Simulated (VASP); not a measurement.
A convergence study with VASP on Pt (fcc): one setting is varied, all else stays as given below, so the limit is that of these other settings. The cell's lengths are 1 % over those of the tabulated start; the small positive pressure of the converged runs shows that it is still slightly compressed for PBE.

```
Pt
1.0
    0.00000     1.97960     1.97960
    1.97960     0.00000     1.97960
    1.97960     1.97960     0.00000
Pt
1
Direct
  0.00000   0.00000   0.00000
```

The numbers are results of PBE GGA, VASP's PBE PAW potentials (set 64) (plane waves; VASP), not measurements. The tightest run used: 1000 eV cut-off, 18×18×18 Γ-centred mesh, first-order Methfessel-Paxton smearing of 0.10 eV, potentials Pt.

Q: The settings run are ENCUT = 150; ENCUT = 200; ENCUT = 250; ENCUT = 300; ENCUT = 350; ENCUT = 400; ENCUT = 450; ENCUT = 500; ENCUT = 550; ENCUT = 600; ENCUT = 650; ENCUT = 700; ENCUT = 750; ENCUT = 800; ENCUT = 850; ENCUT = 1000. From which on does the energy per atom stay within 0.01 eV/atom of the tightest run?

A: From ENCUT = 250 on: it is off by 0.0070 there and by no more than 0.01 in any finer run, while ENCUT = 200 is off by 0.0817.
```json
[
 {"setting": "ENCUT = 150", "E (eV/atom)": "-5.7770", "pressure (GPa)": "-212.25", "plane waves": "72", "difference judged (eV/atom)": "0.3166"},
 {"setting": "ENCUT = 200", "E (eV/atom)": "-6.0119", "pressure (GPa)": "-26.49", "plane waves": "113", "difference judged (eV/atom)": "0.0817"},
 {"setting": "ENCUT = 250", "E (eV/atom)": "-6.1005", "pressure (GPa)": "1.01", "plane waves": "150", "difference judged (eV/atom)": "0.0070"},
 {"setting": "ENCUT = 300", "E (eV/atom)": "-6.0976", "pressure (GPa)": "0.82", "plane waves": "193", "difference judged (eV/atom)": "0.0040"},
 {"setting": "ENCUT = 350", "E (eV/atom)": "-6.0927", "pressure (GPa)": "0.85", "plane waves": "259", "difference judged (eV/atom)": "0.0008"},
 {"setting": "ENCUT = 400", "E (eV/atom)": "-6.0933", "pressure (GPa)": "1.52", "plane waves": "295", "difference judged (eV/atom)": "0.0002"},
 {"setting": "ENCUT = 450", "E (eV/atom)": "-6.0935", "pressure (GPa)": "1.63", "plane waves": "347", "difference judged (eV/atom)": "0.0000"},
 {"setting": "ENCUT = 500", "E (eV/atom)": "-6.0936", "pressure (GPa)": "1.51", "plane waves": "411", "difference judged (eV/atom)": "0.0000"},
 {"setting": "ENCUT = 550", "E (eV/atom)": "-6.0937", "pressure (GPa)": "1.51", "plane waves": "467", "difference judged (eV/atom)": "0.0001"},
 {"setting": "ENCUT = 600", "E (eV/atom)": "-6.0939", "pressure (GPa)": "1.58", "plane waves": "534", "difference judged (eV/atom)": "0.0003"},
 {"setting": "ENCUT = 650", "E (eV/atom)": "-6.0939", "pressure (GPa)": "1.62", "plane waves": "594", "difference judged (eV/atom)": "0.0003"},
 {"setting": "ENCUT = 700", "E (eV/atom)": "-6.0939", "pressure (GPa)": "1.60", "plane waves": "663", "difference judged (eV/atom)": "0.0004"},
 {"setting": "ENCUT = 750", "E (eV/atom)": "-6.0939", "pressure (GPa)": "1.59", "plane waves": "745", "difference judged (eV/atom)": "0.0003"},
 {"setting": "ENCUT = 800", "E (eV/atom)": "-6.0937", "pressure (GPa)": "1.58", "plane waves": "822", "difference judged (eV/atom)": "0.0001"},
 {"setting": "ENCUT = 850", "E (eV/atom)": "-6.0936", "pressure (GPa)": "1.58", "plane waves": "895", "difference judged (eV/atom)": "0.0000"},
 {"setting": "ENCUT = 1000", "E (eV/atom)": "-6.0936", "pressure (GPa)": "1.58", "plane waves": "1139", "difference judged (eV/atom)": "0.0000"}
]
```

Left out are rungs that failed or repeat a setting and relaxations that didn't move; long series are thinned to 24 rows.

The compound is Pt in the fcc structure. The cell was not relaxed at this level.
